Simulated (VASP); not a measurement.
Method: PBE GGA with D4 dispersion, VASP's PBE PAW potentials (set 64) (plane waves; VASP).

A VASP calculation is set up with these files.

**KPOINTS**
```
Regular mesh
0
G
5 5 7
0 0 0
```

### POSCAR
```
PbO2
1
    5.0183328060     0.0000000000     0.0000000000
    0.0000000000     5.0183328060     0.0000000000
    0.0000000000     0.0000000000     3.4436216508
Pb O
2 4
Direct
  0.0000000000   0.0000000000   0.0000000000
  0.5000000000   0.5000000000   0.5000000000
  0.3071975246   0.3071975246   0.0000000000
  0.8071975246   0.1928024754   0.5000000000
  0.1928024754   0.8071975246   0.5000000000
  0.6928024754   0.6928024754   0.0000000000
```

**INCAR**
```
GGA = PE
SIGMA = 0.05   ! width (eV)
EDIFFG = -0.01   ! ionic stop
NSW = 30
SYSTEM = PbO2
ISIF = 4
EDIFF = 1E-7   ! SCF stop (eV)
ALGO = Normal
NELM = 100   ! most electronic steps
ISMEAR = 0
LMAXMIX = 4   ! l cut-off of mixed one-centre charges
IBRION = 2   ! conjugate gradients
ENCUT = 520
LREAL = F   ! projection in real space or not
PREC = Accurate
LWAVE = F
IVDW = 13   ! D4
LASPH = T
LCHARG = F
```

POTCAR, in this order: Pb_d O (PBE.64 set). Program: vasp_std.

The resulting files:

**OSZICAR**
```
       N       E                     dE             d eps       ncg     rms          rms(c)
DAV:   1     0.686651817060E+03    0.68665E+03   -0.26417E+04  1495   0.202E+03
DAV:   2     0.559364918780E+02   -0.63072E+03   -0.60772E+03  1657   0.548E+02
DAV:   3    -0.336445094392E+02   -0.89581E+02   -0.87995E+02  1887   0.228E+02
DAV:   4    -0.373846254039E+02   -0.37401E+01   -0.37184E+01  1788   0.504E+01
DAV:   5    -0.375481767714E+02   -0.16355E+00   -0.16352E+00  2001   0.101E+01    0.140E+01
DAV:   6    -0.318637885058E+02    0.56844E+01   -0.26188E+01  2316   0.566E+01    0.462E+00
DAV:   7    -0.318774405765E+02   -0.13652E-01   -0.17619E+00  1837   0.107E+01    0.277E+00
DAV:   8    -0.318729076537E+02    0.45329E-02   -0.47788E-01  2327   0.666E+00    0.120E+00
DAV:   9    -0.318435711006E+02    0.29337E-01   -0.12312E-01  2469   0.431E+00    0.135E-01
DAV:  10    -0.318452980017E+02   -0.17269E-02   -0.10682E-02  1670   0.603E-01    0.110E-01
DAV:  11    -0.318452681961E+02    0.29806E-04   -0.30770E-04  2378   0.195E-01    0.445E-02
DAV:  12    -0.318452502541E+02    0.17942E-04   -0.78303E-05  2217   0.589E-02    0.107E-02
DAV:  13    -0.318452494372E+02    0.81686E-06   -0.59011E-06  2188   0.221E-02    0.162E-03
DAV:  14    -0.318452494620E+02   -0.24722E-07   -0.10327E-06  2091   0.155E-02    0.206E-03
DAV:  15    -0.318452495535E+02   -0.91542E-07   -0.17740E-07  1281   0.515E-03
   1 F= -.33368466E+02 E0= -.33368412E+02  d E =-.333685E+02
       N       E                     dE             d eps       ncg     rms          rms(c)
DAV:   1    -0.318453027405E+02   -0.53279E-04   -0.29802E-02  1558   0.105E+00    0.305E-02
DAV:   2    -0.318453811755E+02   -0.78435E-04   -0.93726E-04  1897   0.223E-01    0.175E-02
DAV:   3    -0.318453741737E+02    0.70017E-05   -0.17567E-05  2108   0.392E-02    0.103E-02
DAV:   4    -0.318453710063E+02    0.31674E-05   -0.10881E-05  2116   0.338E-02    0.189E-03
DAV:   5    -0.318453712030E+02   -0.19672E-06   -0.30454E-06  1698   0.133E-02    0.110E-03
DAV:   6    -0.318453712093E+02   -0.62510E-08   -0.44244E-08  1108   0.261E-03
   2 F= -.33368537E+02 E0= -.33368483E+02  d E =-.710180E-04
```

**OUTCAR**
```
------------------------ aborting loop because EDIFF is reached ----------------------------------------
  Edisp (eV):   -1.52317
  FORCE on cell =-STRESS in cart. coord.  units (eV):
  Direction    XX          YY          ZZ          XY          YZ          ZX
  --------------------------------------------------------------------------------------
  Total       0.09058     0.09058     0.08142     0.00000     0.00000     0.00000
  in kB       1.67339     1.67339     1.50425     0.00000     0.00000     0.00000
  external pressure =        1.62 kB  Pullay stress =        0.00 kB
  volume of cell :       86.72
      direct lattice vectors                 reciprocal lattice vectors
     5.018724369 -0.000000000  0.000000000     0.199253820  0.000000000  0.000000000
    -0.000000000  5.018724369  0.000000000     0.000000000  0.199253820  0.000000000
     0.000000000  0.000000000  3.443084326     0.000000000  0.000000000  0.290437266
 POSITION                                       TOTAL-FORCE (eV/Angst)
 -----------------------------------------------------------------------------------
      0.00000     -0.00000      3.44308         0.000000      0.000000      0.000000
      2.50936      2.50936      1.72154         0.000000      0.000000      0.000000
      1.54254      1.54254      3.44308         0.004745      0.004745     -0.000000
      4.05191      0.96682      1.72154         0.004745     -0.004745      0.000000
      0.96682      4.05191      1.72154        -0.004745      0.004745      0.000000
      3.47618      3.47618      0.00000        -0.004745     -0.004745      0.000000
 -----------------------------------------------------------------------------------
    total drift:                                0.000000      0.000000     -0.000000
  FREE ENERGIE OF THE ION-ELECTRON SYSTEM (eV)
  ---------------------------------------------------
  free  energy   TOTEN  =       -33.3685370380 eV

  energy  without entropy=      -33.3684298981  energy(sigma->0) =      -33.36848347

 reached required accuracy - stopping structural energy minimisation
```
(Selected blocks of OUTCAR.)

File CONTCAR:
```
PbO2
   1.00000000000000
     5.0187243689889911   -0.0000000000000000    0.0000000000000000
    -0.0000000000000000    5.0187243689889911    0.0000000000000000
     0.0000000000000000    0.0000000000000000    3.4430843261388935
  Pb              O
     2     4
Direct
     0.0000000000000000    0.0000000000000000    1.0000000000000000
     0.5000000000000000    0.5000000000000000    0.5000000000000000
     0.3073579232004017    0.3073579232004017    1.0000000000000000
     0.8073579232004018    0.1926420767995982    0.5000000000000000
     0.1926420767995982    0.8073579232004018    0.5000000000000000
     0.6926420767995982    0.6926420767995982    0.0000000000000000
```

File OUTCAR:
```
 val. band max:        3.9555933696   @ k =   0.0000   0.0000   0.1429

 cond. band min:       4.0800994962   @ k =   0.0000   0.0000   0.0000


 Fermi energy:         4.0249222680

 k-point     1 :       0.0000    0.0000    0.0000
  band No.  band energies     occupation
      1     -14.1203      2.00000
      2     -14.0548      2.00000
      3     -12.4474      2.00000
      4     -12.4474      2.00000
      5     -11.5376      2.00000
      6     -11.3598      2.00000
      7     -11.3239      2.00000
      8     -11.3239      2.00000
      9     -11.1701      2.00000
     10     -11.0678      2.00000
     11     -11.0371      2.00000
     12     -11.0018      2.00000
     13     -11.0018      2.00000
     14      -8.9824      2.00000
     15      -4.0055      2.00000
     16       0.7136      2.00000
     17       0.8032      2.00000
     18       0.8032      2.00000
     19       1.9050      2.00000
     20       2.0074      2.00000
     21       2.2714      2.00000
     22       3.2628      2.00000
     23       3.3578      2.00000
     24       3.3578      2.00000
     25       3.4284      2.00000
     26       3.4284      2.00000
     27       4.0801      0.11861
     28       8.0299      0.00000
     29       9.7733      0.00000
     30       9.7733      0.00000
     31      13.6176      0.00000

 k-point     2 :       0.2000    0.0000    0.0000
  band No.  band energies     occupation
      1     -14.0216      2.00000
      2     -13.9890      2.00000
      3     -12.7722      2.00000
      4     -12.6504      2.00000
      5     -11.3192      2.00000
      6     -11.3189      2.00000
      7     -11.3044      2.00000
      8     -11.2372      2.00000
      9     -11.1544      2.00000
     10     -11.0478      2.00000
     11     -11.0081      2.00000
     12     -11.0077      2.00000
     13     -10.9382      2.00000
     14      -9.1361      2.00000
     15      -3.7548      2.00000
     16      -0.3138      2.00000
     17       0.8505      2.00000
...
```

Unless said otherwise, spin-orbit coupling is left out, though it shifts the bands of the heavy elements here.

The compound is PbO2 in the rutile structure. This run relaxes its atoms and cell shape at fixed volume, so some pressure remains. The band edges are the extremes on the 5 × 5 × 7 mesh only; between its points the bands may come closer or overlap, so they don't establish a gap. Symmetry was kept, so distortions that lower it aren't found.
